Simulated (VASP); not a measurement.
OSZICAR of a VASP run on CdTe (zinc blende):

**OSZICAR**
```
       N       E                     dE             d eps       ncg     rms          rms(c)
DAV:   1     0.107592850648E+03    0.10759E+03   -0.88561E+03   770   0.123E+03
DAV:   2    -0.240851693289E+00   -0.10783E+03   -0.10420E+03   839   0.293E+02
DAV:   3    -0.362969206593E+01   -0.33888E+01   -0.33775E+01   904   0.551E+01
DAV:   4    -0.365629351247E+01   -0.26601E-01   -0.26600E-01   978   0.447E+00
DAV:   5    -0.365650975568E+01   -0.21624E-03   -0.21624E-03   904   0.308E-01    0.140E+01
DAV:   6    -0.334075665223E+01    0.31575E+00   -0.67151E-01   859   0.151E+01    0.998E+00
DAV:   7    -0.330348552372E+01    0.37271E-01   -0.22955E-01   879   0.425E+00    0.257E+00
DAV:   8    -0.330122087129E+01    0.22647E-02   -0.24410E-02   814   0.252E+00    0.946E-01
DAV:   9    -0.330091924843E+01    0.30162E-03   -0.18288E-03   824   0.436E-01    0.301E-01
DAV:  10    -0.330091700151E+01    0.22469E-05   -0.15576E-04   905   0.120E-01    0.892E-02
DAV:  11    -0.330092020318E+01   -0.32017E-05   -0.32774E-05   870   0.758E-02    0.166E-02
DAV:  12    -0.330091992142E+01    0.28176E-06   -0.35965E-06   854   0.296E-02
   1 F= 0.94882844E+01 E0= 0.94882844E+01  d E =0.948828E+01
```

**Question.** Which electronic solver shows in the log?

**Answer.** It is blocked Davidson (ALGO = Normal, or the opening steps of other solvers). The INCAR had ALGO = Normal.

**Question.** Can the final energy be trusted as converged?

**Answer.** Self-consistency was reached. It stopped with EDIFF = 1E-6, NELM = 100, NSW = 40 and EDIFFG = -0.02 after 1 ionic step (PBEsol GGA, plane waves, VASP's PBE PAW potentials (set 64)).

The compound is CdTe in the zinc blende structure. This run is itself a relaxation under an external pressure of 45 GPa (PSTRESS = 450), so the F in the last line is an enthalpy, with the pressure–volume term included; the energy alone is -3.3009 eV per formula unit. Zinc blende is hypothetical at this pressure, where real CdTe has long since transformed to denser phases; the symmetry of the cell holds it here.
